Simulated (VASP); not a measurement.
# SrO: cell size against the level of theory

Which functional gives the lattice of SrO as experiment finds it, and is a dearer one worth its cost? The levels: LDA, PBE, r2SCAN, PBE + D3(BJ), r2SCAN + rVV10, vdW-DF-cx, optB86b-vdW and revPBE + D3(BJ). LASPH is on for some levels and off for others; the table marks which. The start is a cell from a database of measured crystal structures.

Program: VASP 6.6.1. Level of theory: LDA; plane waves and PAW (Sr_sv, O), in the first sound run; inputs show where later runs differ. Results are calculated unless marked as measured.

The database entry behind the starting cell differs from later determinations by our own check (about 0.5 % short), so it need not match the best structure at ambient conditions.

### Step 1. The structure

Before any relaxation, the start is as follows. Symmetry: Fm-3m, No. 225, cubic system. Conventional cell: a = 5.133 Å, b = 5.133 Å, c = 5.133 Å, α = 90.00°, β = 90.00°, γ = 90.00°. Nearest to Sr lie 6 O at 2.57 Å. Nearest to O lie 6 Sr at 2.57 Å. Farther neighbours and most contacts between anions are not listed.

### Step 2. Relaxation with LDA

The start need not lie at this functional's minimum. ISIF = 3 frees volume, shape and positions, and EDIFFG sets the threshold on forces and stress at which the search stops. LDA, the lowest rung, knows the local density alone.

INCAR

```
SYSTEM = SrO
PREC = Accurate
ENCUT = 560
EDIFF = 1E-06
NELM = 100
ISMEAR = -1
SIGMA = 0.05
LREAL = .FALSE.
ALGO = Normal
GGA = CA
NBANDS = 14
LORBIT = 11
LWAVE = .FALSE.
LCHARG = .FALSE.
KPAR = 2
IBRION = 2
NSW = 60
ISIF = 3
EDIFFG = -0.01
```

POSCAR

```
SrO
1.0
    0.0000000000      2.5663000000      2.5663000000
    2.5663000000      0.0000000000      2.5663000000
    2.5663000000      2.5663000000      0.0000000000
Sr O
1 1
Direct
    0.5000000000      0.5000000000      0.5000000000
    0.0000000000      0.0000000000      0.0000000000
```

KPOINTS

```
Automatic mesh
0
Gamma
8 8 8
0 0 0
```

Potentials, in the order of the species: Sr_sv and O (PBE family, release 64).

Run with:

```bash
> mpirun -np 2 vasp_std
```

Output:

```text
[banner, memory and clock lines left out]
running    2 mpi-ranks, on    1 nodes
 distrk:  each k-point on    1 cores,    2 groups
 distr:  one band on    1 cores,    1 groups

 POSCAR found type information on POSCAR SrO
 POSCAR found :  2 types and       2 ions
|                                                                             |
|               ----> ADVICE to this user running VASP <----                  |
|                                                                             |
|     You enforced a specific xc type in the INCAR file but a different       |
|     [... a line on the potential file left out ...]
|     I HOPE YOU KNOW WHAT YOU ARE DOING!                                     |
|                                                                             |

 LDA part: xc-table for (Slater(with rela. corr.)+CA(PZ))
 , standard interpolation
 POSCAR, INCAR and KPOINTS ok, starting setup
 FFT: planning ... GRIDC
 FFT: planning ... GRID_SOFT
 FFT: planning ... GRID
 WAVECAR not read
 entering main loop
       N       E                     dE             d eps       ncg     rms          rms(c)
DAV:   1     0.661628332626E+02    0.66163E+02   -0.82639E+03   812   0.114E+03
DAV:   2    -0.117253562935E+02   -0.77888E+02   -0.71301E+02  1112   0.229E+02
DAV:   3    -0.154364728104E+02   -0.37111E+01   -0.36920E+01  1212   0.442E+01
DAV:   4    -0.154829487860E+02   -0.46476E-01   -0.46463E-01   974   0.412E+00
DAV:   5    -0.154835659290E+02   -0.61714E-03   -0.61713E-03  1098   0.330E-01    0.176E+01
DAV:   6    -0.136623859078E+02    0.18212E+01   -0.63852E+00   836   0.199E+01    0.213E+01
DAV:   7    -0.134946133858E+02    0.16777E+00   -0.38692E-01   968   0.527E+00    0.126E+01
DAV:   8    -0.134455066827E+02    0.49107E-01   -0.14540E-01  1040   0.362E+00    0.571E-01
DAV:   9    -0.134462385442E+02   -0.73186E-03   -0.71363E-03  1150   0.530E-01    0.230E-01
DAV:  10    -0.134460188887E+02    0.21966E-03   -0.36561E-04   872   0.221E-01    0.147E-01
DAV:  11    -0.134460475386E+02   -0.28650E-04   -0.50645E-05   962   0.627E-02    0.373E-02
DAV:  12    -0.134460490190E+02   -0.14804E-05   -0.43327E-06  1150   0.185E-02    0.717E-03
DAV:  13    -0.134460487457E+02    0.27334E-06   -0.13317E-06   680   0.980E-03
   1 F= -.13446049E+02 E0= -.13446049E+02  d E =-.134460E+02
 curvature:   0.00 expect dE= 0.000E+00 dE for cont linesearch  0.000E+00
 trial: gam= 0.00000 g(F)=  0.125E-63 g(S)=  0.303E-01 ort = 0.000E+00 (trialstep = 0.100E+01)
 search vector abs. value=  0.303E-01
 bond charge predicted
       N       E                     dE             d eps       ncg     rms          rms(c)
DAV:   1    -0.137143986601E+02   -0.26835E+00   -0.50978E+00  1126   0.192E+01    0.545E+00
DAV:   2    -0.134979559804E+02    0.21644E+00   -0.66264E-01   890   0.662E+00    0.133E+00
DAV:   3    -0.134560215701E+02    0.41934E-01   -0.85222E-02  1214   0.293E+00    0.127E+00
DAV:   4    -0.134505783708E+02    0.54432E-02   -0.38498E-02  1308   0.132E+00    0.997E-01
DAV:   5    -0.134534861960E+02   -0.29078E-02   -0.32692E-03  1272   0.411E-01    0.108E-01
DAV:   6    -0.134537369829E+02   -0.25079E-03   -0.11552E-03  1466   0.265E-01    0.121E-01
DAV:   7    -0.134537547727E+02   -0.17790E-04   -0.50415E-05  1190   0.680E-02    0.210E-02
DAV:   8    -0.134537533410E+02    0.14317E-05   -0.71376E-06  1124   0.211E-02    0.566E-03
DAV:   9    -0.134537533912E+02   -0.50244E-07   -0.49987E-07   576   0.433E-03
   2 F= -.13453753E+02 E0= -.13453753E+02  d E =-.770465E-02
 trial-energy change:   -0.007705  1 .order   -0.007178   -0.030264    0.015908
 step:   0.6706(harm=  0.6555)  dis= 0.00000  next Energy=   -13.456355 (dE=-0.103E-01)
 bond charge predicted
       N       E                     dE             d eps       ncg     rms          rms(c)
DAV:   1    -0.134841574475E+02   -0.30404E-01   -0.54445E-01  1068   0.624E+00    0.160E+00
DAV:   2    -0.134612552572E+02    0.22902E-01   -0.75718E-02   974   0.226E+00    0.441E-01
DAV:   3    -0.134566305767E+02    0.46247E-02   -0.91055E-03  1270   0.972E-01    0.591E-01
DAV:   4    -0.134560042263E+02    0.62635E-03   -0.32377E-03  1306   0.390E-01    0.447E-01
DAV:   5    -0.134562737524E+02   -0.26953E-03   -0.50378E-04  1290   0.138E-01    0.154E-01
DAV:   6    -0.134563568072E+02   -0.83055E-04   -0.19280E-04  1336   0.771E-02    0.190E-02
DAV:   7    -0.134563568923E+02   -0.85082E-07   -0.28897E-06   840   0.162E-02
   3 F= -.13456357E+02 E0= -.13456357E+02  d E =-.103081E-01
 curvature:  -0.33 expect dE=-0.170E-06 dE for cont linesearch -0.170E-06
 trial: gam=-0.00412 g(F)=  0.132E-59 g(S)=  0.519E-06 ort = 0.125E-03 (trialstep = 0.934E+00)
 search vector abs. value=  0.109E-09
 reached required accuracy - stopping structural energy minimisation
```

Run time: 9.6 s. Hardware: 2 MPI ranks of AMD EPYC 9R45, shared host; peak memory 0.26 GiB.

Lines that name or quote the potential files are left out of all logs, and their timing lines are given in words.

From OUTCAR (step 2):

```text
ion  position               nearest neighbor table
   1  0.500  0.500  0.500-   2 2.57   2 2.57   2 2.57   2 2.57   2 2.57   2 2.57
   2  0.000  0.000  0.000-   1 2.57   1 2.57   1 2.57   1 2.57   1 2.57   1 2.57

  LATTYP: Found a face centered cubic cell.
 ALAT       =     5.1326000000

 Subroutine GETGRP returns: Found 48 space group operations
 (whereof 48 operations were pure point group operations)

The static configuration has the point symmetry O_h .

 Found     29 irreducible k-points:

   k-points           NKPTS =     29   k-points in BZ     NKDIM =     29   number of bands    NBANDS=     14

   dimension x,y,z NGX =    28 NGY =   28 NGZ =   28
   dimension x,y,z NGXF=    56 NGYF=   56 NGZF=   56

   ENCUT  =  560.0 eV  41.16 Ry    6.42 a.u.   7.00  7.00  7.00*2*pi/ulx,y,z

   NELECT =      16.0000    total number of electrons

 k-points in reciprocal lattice and weights: Automatic mesh
   0.00000000  0.00000000  0.00000000       0.002
   0.12500000  0.00000000  0.00000000       0.016
   0.25000000  0.00000000  0.00000000       0.016
   0.37500000  0.00000000  0.00000000       0.016
   0.50000000  0.00000000  0.00000000       0.008
   0.12500000  0.12500000  0.00000000       0.012
   0.25000000  0.12500000  0.00000000       0.047
   0.37500000  0.12500000  0.00000000       0.047
   0.50000000  0.12500000  0.00000000       0.047
[...]
-0.37500000  0.50000000  0.12500000       0.023
  -0.25000000  0.50000000  0.25000000       0.012

 average (electrostatic) potential at core
       1 -35.9229       2 -70.5212

 E-fermi :   2.5288

 k-point     1 :       0.0000    0.0000    0.0000
  band No.  band energies     occupation
    ...
      4     -12.1932      2.00000
      5     -12.1932      2.00000
      6       1.4352      2.00000
      7       1.4352      2.00000
      8       1.4352      2.00000
      9       5.5001      0.00000
     10       7.6167      0.00000
     11       7.6167      0.00000
     12       7.6167      0.00000
     13       9.9302      0.00000
    ...

 k-point     2 :       0.1250    0.0000    0.0000
  band No.  band energies     occupation
    ...
      4     -12.2071      2.00000
      5     -11.8408      2.00000
      6       0.9518      2.00000
      7       1.2185      2.00000
      8       1.2185      2.00000
      9       6.2230      0.00000
     10       7.4553      0.00000
     11       7.9413      0.00000
     12       7.9413      0.00000
     13      10.3702      0.00000
    ...

 k-point     3 :       0.2500    0.0000    0.0000
  band No.  band energies     occupation
    ...
      4     -12.2402      2.00000
      5     -11.3410      2.00000
      6       0.0711      2.00000
      7       0.7542      2.00000
      8       0.7542      2.00000
      9       7.4119      0.00000
     10       7.7850      0.00000
     11       8.8254      0.00000
     12       8.8254      0.00000
     13      11.4636      0.00000
    ...

  Total       -0.0026770     -0.0026770     -0.0026770      0.0000000      0.0000000      0.0000000
  in kB       -0.1309509     -0.1309509     -0.1309509      0.0000000      0.0000000      0.0000000
  external PRESSURE =      -0.1309509 kB  Pullay stress =       0.0000000 kB

  energy-cutoff  :      560.00
  volume of cell :       32.75
      direct lattice vectors                 reciprocal lattice vectors
    -0.000000000  2.539455103  2.539455103    -0.196892632  0.196892632  0.196892632
     2.539455103  0.000000000  2.539455103     0.196892632 -0.196892632  0.196892632
     2.539455103  2.539455103 -0.000000000     0.196892632  0.196892632 -0.196892632

 POSITION                                       TOTAL-FORCE (eV/Angst)
 -----------------------------------------------------------------------------------
      2.53946      2.53946      2.53946        -0.000000      0.000000      0.000000
      0.00000      0.00000      0.00000         0.000000     -0.000000     -0.000000
 -----------------------------------------------------------------------------------
    total drift:                                0.000000      0.000000      0.000000

  FREE ENERGIE OF THE ION-ELECTRON SYSTEM (eV)
  ---------------------------------------------------
  free  energy   TOTEN  =       -13.4563568923 eV

  energy  without entropy=      -13.4563568923  energy(sigma->0) =      -13.45635689

 reached required accuracy - stopping structural energy minimisation

 total charge
# of ion       s       p       d       tot
------------------------------------------
    1        2.017   5.768   0.281   8.066
    2        1.538   3.410   0.000   4.948
--------------------------------------------------
tot          3.555   9.178   0.281  13.013

[... 3 further parts left out ...]
```

CONTCAR:

```
SrO
   1.00000000000000
    -0.0000000000000000    2.5394551029798249    2.5394551029798249
     2.5394551029798249    0.0000000000000000    2.5394551029798249
     2.5394551029798249    2.5394551029798249   -0.0000000000000000
  Sr              O
     1     1
Direct
     0.5000000000000000    0.5000000000000000    0.5000000000000000
     0.0000000000000000    0.0000000000000000    0.0000000000000000
```

The gap is read on the k-mesh alone, so it is an upper bound where the band edges lie off the mesh, and a coarse mesh can show a gap where there is none. The PAW data sets were made with PBE, though LDA sets exist; this is a small mismatch. The run keeps the 48 symmetry operations of its start, so it cannot find a distortion of lower symmetry.

The steps of the relaxation:

```
step  energy less that of the first step (eV)  largest force (eV/Å)  pressure (GPa)  volume (Å³)
   1                                   0.0000                0.0000           -3.07        33.80
   2                                  -0.0077                0.0000            1.69        32.25
   3                                  -0.0103                0.0000           -0.01        32.75
```

```
conventional cell, symmetrised  before  after  change
                         a (Å)   5.133  5.079  -1.0 %
                         b (Å)   5.133  5.079  -1.0 %
                         c (Å)   5.133  5.079  -1.0 %
              volume (Å³/atom)   16.90  16.38  -3.1 %
```

Final coordinates:

```
Sr O
1.0
     0.00000    2.53946    2.53946
     2.53946    0.00000    2.53946
     2.53946    2.53946    0.00000
Sr O
1 1
Direct
  0.50000 0.50000 0.50000
  0.00000 0.00000 0.00000
```

This step gave:

| Property | Result |
| --- | --- |
| electrons | 16 |
| bands | 14 |
| irreducible k-points | 29 |
| symmetry operations | 48 |
| free energy (TOTEN) | -13.46 eV |
| Fermi energy | 2.529 eV |
| pressure | -0.01310 GPa |
| metallic, judged on the points sampled | no |
| valence top at k | 0, 0, 0 |
| conduction bottom at k | 0.5, 0.5, 0 |
| least direct gap at k | 0.5, 0.5, 0 |
| SCF cycles over all ionic steps | 29 |
| gap on the k-mesh | 3.067 eV |
| least direct gap on the k-mesh | 3.123 eV |

It ends with forces that vanish by symmetry and a pressure of -0.01 GPa. The volume lies -3.1 % from that of the database's start, part of which can be the thermal and zero-point expansion of its experiment. LDA is known to overbind. The conventional cell has a = 5.079 Å.

(Continued in part 2 of 3.)

[Lines on the potential files, build, host, timing and source positions are cut from VASP's logs without a mark.]

[Logs are printed without paths, hosts, clocks, repeated set-up lines and the standing remarks that a program may print on its own settings, such as how far it seeks lower states.]

[Hosts, paths, dates, database ids (printed as entryN), source tags and the programs' standing remarks are cut or masked in the printed files.]

[A measured line is paired with the nearest computed mode of its activity, which favours agreement.]

[In band tables of VASP the shares of atoms and orbitals are scaled to a sum of 1 inside the atoms' spheres.]
